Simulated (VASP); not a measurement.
These are PBEsol GGA, VASP's PBE PAW potentials (set 64) (plane waves; VASP 6.6.1) values and carry that method's errors.

Input for VASP

File KPOINTS:
```
kpoints
0
Gamma
 8 8 7
0 0 0
```

INCAR:
```
SYSTEM = MoP
PREC = Accurate
ENCUT = 400
EDIFF = 1E-6
NELM = 100
ALGO = Normal
LREAL = .FALSE.
LASPH = .TRUE.
ISMEAR = 0
SIGMA = 0.05
GGA = PS
LMAXMIX = 4
LWAVE = .FALSE.
LCHARG = .FALSE.
IBRION = 2
ISIF = 3
NSW = 60
EDIFFG = -0.01
```

### POSCAR
```
MoP
1.0
  3.3225010000   0.0000000000   0.0000000000
 -1.6612510000   2.8773710000   0.0000000000
  0.0000000000   0.0000000000   3.2425970000
Mo P
1 1
direct
  0.0000000000   0.0000000000   0.0000000000
  0.6666670000   0.3333330000   0.5000000000
```

POTCAR, in this order: Mo_sv P (PBE.64 set). Program: vasp_std.

What VASP printed:

File OSZICAR:
```
...
DAV:   1     0.950413024089E+02    0.95041E+02   -0.87396E+03  1056   0.114E+03
DAV:   2    -0.175479389893E+02   -0.11259E+03   -0.11040E+03  1245   0.314E+02
DAV:   3    -0.200332355846E+02   -0.24853E+01   -0.24025E+01  1300   0.432E+01
DAV:   4    -0.200527437467E+02   -0.19508E-01   -0.19489E-01  1165   0.403E+00
DAV:   5    -0.200529316282E+02   -0.18788E-03   -0.18784E-03  1300   0.366E-01    0.191E+01
DAV:   6    -0.189771726533E+02    0.10758E+01   -0.57798E+00  1175   0.208E+01    0.405E+00
DAV:   7    -0.189141204058E+02    0.63052E-01   -0.35476E-01  1080   0.511E+00    0.328E+00
DAV:   8    -0.188974880042E+02    0.16632E-01   -0.45918E-02  1210   0.181E+00    0.306E-01
DAV:   9    -0.188973041443E+02    0.18386E-03   -0.84980E-04  1180   0.342E-01    0.189E-01
DAV:  10    -0.188972852998E+02    0.18845E-04   -0.26620E-04  1221   0.183E-01    0.335E-02
DAV:  11    -0.188972829096E+02    0.23902E-05   -0.34538E-05  1105   0.619E-02    0.162E-02
DAV:  12    -0.188972818943E+02    0.10153E-05   -0.27447E-06   903   0.141E-02    0.283E-03
DAV:  13    -0.188972818145E+02    0.79770E-07   -0.26437E-07   540   0.364E-03
   1 F= -.18897282E+02 E0= -.18896212E+02  d E =-.188973E+02
       N       E                     dE             d eps       ncg     rms          rms(c)
DAV:   1    -0.313638553485E+02   -0.12467E+02   -0.33930E+02  1085   0.226E+02    0.648E+01
DAV:   2    -0.193656798591E+02    0.11998E+02   -0.33982E+01  1060   0.740E+01    0.739E+00
DAV:   3    -0.184655229811E+02    0.90016E+00   -0.22199E+00  1235   0.166E+01    0.838E+00
DAV:   4    -0.183253075334E+02    0.14022E+00   -0.74225E-01  1050   0.752E+00    0.242E+00
DAV:   5    -0.183232243315E+02    0.20832E-02   -0.11905E-02  1285   0.993E-01    0.234E+00
DAV:   6    -0.183189287384E+02    0.42956E-02   -0.38031E-03  1150   0.534E-01    0.220E+00
DAV:   7    -0.183171305045E+02    0.17982E-02   -0.29936E-02  1210   0.164E+00    0.106E+00
DAV:   8    -0.183171974914E+02   -0.66987E-04   -0.52353E-04  1145   0.230E-01    0.703E-01
DAV:   9    -0.183171083282E+02    0.89163E-04   -0.76212E-05  1130   0.795E-02    0.321E-01
DAV:  10    -0.183170619248E+02    0.46403E-04   -0.18209E-04  1170   0.130E-01    0.252E-02
DAV:  11    -0.183170619617E+02   -0.36922E-07   -0.28270E-06  1150   0.175E-02
   2 F= -.18317062E+02 E0= -.18316215E+02  d E =0.580220E+00
       N       E                     dE             d eps       ncg     rms          rms(c)
DAV:   1    -0.262722282965E+02   -0.79552E+01   -0.17105E+02  1115   0.172E+02    0.216E+01
DAV:   2    -0.200096373065E+02    0.62626E+01   -0.49858E+01  1075   0.657E+01    0.803E+00
DAV:   3    -0.191479476739E+02    0.86169E+00   -0.22444E+00  1060   0.120E+01    0.555E+00
DAV:   4    -0.190701338271E+02    0.77814E-01   -0.82586E-01  1125   0.651E+00    0.155E+00
DAV:   5    -0.190574268079E+02    0.12707E-01   -0.10575E-01  1135   0.260E+00    0.595E-01
DAV:   6    -0.190581520587E+02   -0.72525E-03   -0.61502E-03  1065   0.731E-01    0.301E-01
DAV:   7    -0.190586383699E+02   -0.48631E-03   -0.49690E-04  1265   0.217E-01    0.382E-02
DAV:   8    -0.190586391167E+02   -0.74679E-06   -0.18593E-05  1125   0.415E-02    0.146E-02
DAV:   9    -0.190586394014E+02   -0.28468E-06   -0.24515E-06  1014   0.118E-02
   3 F= -.19058639E+02 E0= -.19057612E+02  d E =-.161358E+00
       N       E                     dE             d eps       ncg     rms          rms(c)
DAV:   1    -0.190627698070E+02   -0.41307E-02   -0.88121E-02  1100   0.375E+00    0.740E-01
DAV:   2    -0.190594668866E+02    0.33029E-02   -0.15233E-02  1100   0.129E+00    0.114E-01
DAV:   3    -0.190592306299E+02    0.23626E-03   -0.50465E-04  1070   0.180E-01    0.561E-02
DAV:   4    -0.190591880685E+02    0.42561E-04   -0.23194E-04  1175   0.144E-01    0.422E-02
DAV:   5    -0.190591927461E+02   -0.46776E-05   -0.38025E-06  1220   0.188E-02    0.223E-02
DAV:   6    -0.190591950720E+02   -0.23260E-05   -0.23598E-06  1050   0.121E-02    0.173E-03
DAV:   7    -0.190591951782E+02   -0.10614E-06   -0.54910E-08   520   0.202E-03
   4 F= -.19059195E+02 E0= -.19058173E+02  d E =-.161913E+00
       N       E                     dE             d eps       ncg     rms          rms(c)
DAV:   1    -0.190599089832E+02   -0.71391E-03   -0.17131E-02  1100   0.165E+00    0.327E-01
DAV:   2    -0.190592643624E+02    0.64462E-03   -0.29816E-03  1100   0.569E-01    0.499E-02
DAV:   3    -0.190592186783E+02    0.45684E-04   -0.98608E-05  1070   0.794E-02    0.244E-02
DAV:   4    -0.190592108698E+02    0.78085E-05   -0.45079E-05  1175   0.634E-02    0.184E-02
DAV:   5    -0.190592122115E+02   -0.13417E-05   -0.68983E-07   700   0.838E-03    0.968E-03
DAV:   6    -0.190592130851E+02   -0.87357E-06   -0.37492E-07   545   0.582E-03
   5 F= -.19059213E+02 E0= -.19058194E+02  d E =-.161931E+00
       N       E                     dE             d eps       ncg     rms          rms(c)
DAV:   1    -0.191052746587E+02   -0.46062E-01   -0.17022E+00  1045   0.143E+01    0.122E+00
DAV:   2    -0.190736511910E+02    0.31623E-01   -0.54438E-02  1060   0.229E+00    0.516E-01
DAV:   3    -0.190655465644E+02    0.81046E-02   -0.19216E-02  1205   0.122E+00    0.155E-01
DAV:   4    -0.190654281295E+02    0.11843E-03   -0.69073E-04  1120   0.241E-01    0.875E-02
DAV:   5    -0.190654212339E+02    0.68957E-05   -0.30293E-05  1170   0.476E-02    0.141E-02
DAV:   6    -0.190654213696E+02   -0.13573E-06   -0.15973E-06   967   0.108E-02
   6 F= -.19065421E+02 E0= -.19064438E+02  d E =-.620828E-02
       N       E                     dE             d eps       ncg     rms          rms(c)
DAV:   1    -0.190654836463E+02   -0.62412E-04   -0.21755E-03  1045   0.513E-01    0.438E-02
DAV:   2    -0.190654421194E+02    0.41527E-04   -0.72624E-05  1050   0.846E-02    0.191E-02
DAV:   3    -0.190654313072E+02    0.10812E-04   -0.26144E-05  1205   0.446E-02    0.507E-03
DAV:   4    -0.190654311486E+02    0.15868E-06   -0.88818E-07   640   0.904E-03
   7 F= -.19065431E+02 E0= -.19064451E+02  d E =-.621806E-02
       N       E                     dE             d eps       ncg     rms          rms(c)
DAV:   1    -0.190654442554E+02   -0.12948E-04   -0.63311E-04  1045   0.277E-01    0.234E-02
DAV:   2    -0.190654321379E+02    0.12117E-04   -0.20993E-05  1060   0.454E-02    0.104E-02
DAV:   3    -0.190654290013E+02    0.31366E-05   -0.77896E-06  1165   0.244E-02    0.284E-03
DAV:   4    -0.190654289602E+02    0.41087E-07   -0.25113E-07   525   0.481E-03
   8 F= -.19065429E+02 E0= -.19064451E+02  d E =-.621588E-02
       N       E                     dE             d eps       ncg     rms          rms(c)
DAV:   1    -0.190666065333E+02   -0.11775E-02   -0.29781E-02  1110   0.218E+00    0.428E-01
DAV:   2    -0.190654924921E+02    0.11140E-02   -0.52479E-03  1100   0.751E-01    0.654E-02
DAV:   3    -0.190654101912E+02    0.82301E-04   -0.17618E-04  1070   0.105E-01    0.318E-02
DAV:   4    -0.190653941124E+02    0.16079E-04   -0.78120E-05  1170   0.835E-02    0.237E-02
DAV:   5    -0.190653939974E+02    0.11501E-06   -0.12717E-06   830   0.113E-02
   9 F= -.19065394E+02 E0= -.19064413E+02  d E =0.349629E-04
       N       E                     dE             d eps       ncg     rms          rms(c)
DAV:   1    -0.190659720876E+02   -0.57798E-03   -0.13033E-02  1110   0.144E+00    0.286E-01
DAV:   2    -0.190654829669E+02    0.48912E-03   -0.22661E-03  1100   0.495E-01    0.435E-02
DAV:   3    -0.190654482638E+02    0.34703E-04   -0.75219E-05  1070   0.693E-02    0.213E-02
DAV:   4    -0.190654423641E+02    0.58998E-05   -0.34000E-05  1170   0.552E-02    0.159E-02
DAV:   5    -0.190654434584E+02   -0.10943E-05   -0.52344E-07   645   0.729E-03    0.837E-03
DAV:   6    -0.190654442125E+02   -0.75409E-06   -0.27868E-07   540   0.507E-03
  10 F= -.19065444E+02 E0= -.19064465E+02  d E =-.152522E-04
```

OUTCAR:
```
------------------------ aborting loop because EDIFF is reached ----------------------------------------
  FORCE on cell =-STRESS in cart. coord.  units (eV):
  Direction    XX          YY          ZZ          XY          YZ          ZX
  --------------------------------------------------------------------------------------
  Total       -0.0046052     -0.0046052      0.0152051      0.0000000     -0.0000000      0.0000000
  in kB       -0.2612359     -0.2612360      0.8625266      0.0000000     -0.0000000      0.0000000
  external PRESSURE =       0.1133516 kB  Pullay stress =       0.0000000 kB
  volume of cell :       28.24
      direct lattice vectors                 reciprocal lattice vectors
     3.201217404  0.000000021 -0.000000000     0.312381157  0.180353356  0.000000000
    -1.600609166  2.772336235  0.000000000    -0.000000002  0.360706607  0.000000000
    -0.000000000 -0.000000000  3.182484624     0.000000000 -0.000000000  0.314219900
  FREE ENERGIE OF THE ION-ELECTRON SYSTEM (eV)
  ---------------------------------------------------
  free  energy   TOTEN  =       -19.0654442125 eV

  energy  without entropy=      -19.0634865561  energy(sigma->0) =      -19.06446538

 reached required accuracy - stopping structural energy minimisation
```
(Selected blocks of OUTCAR.)

### CONTCAR
```
MoP
   1.00000000000000
     3.2012174041923833    0.0000000207728743   -0.0000000000000000
    -1.6006091658544981    2.7723362354145680    0.0000000000000000
    -0.0000000000000000   -0.0000000000000000    3.1824846236574778
  Mo              P
     1     1
Direct
     0.0000000000000000    0.0000000000000000    0.0000000000000000
     0.6666669999999968    0.3333330000000032    0.5000000000000000
```

Energy and stress use the plane-wave basis of the starting cell.

The structure was generated: MoP was put into the WC type (P-6m2), which need not be its known phase. This run relaxes it. Symmetry was kept, so distortions that lower it aren't found. The electron count is odd and the run is not spin-polarised, which forces a metal.
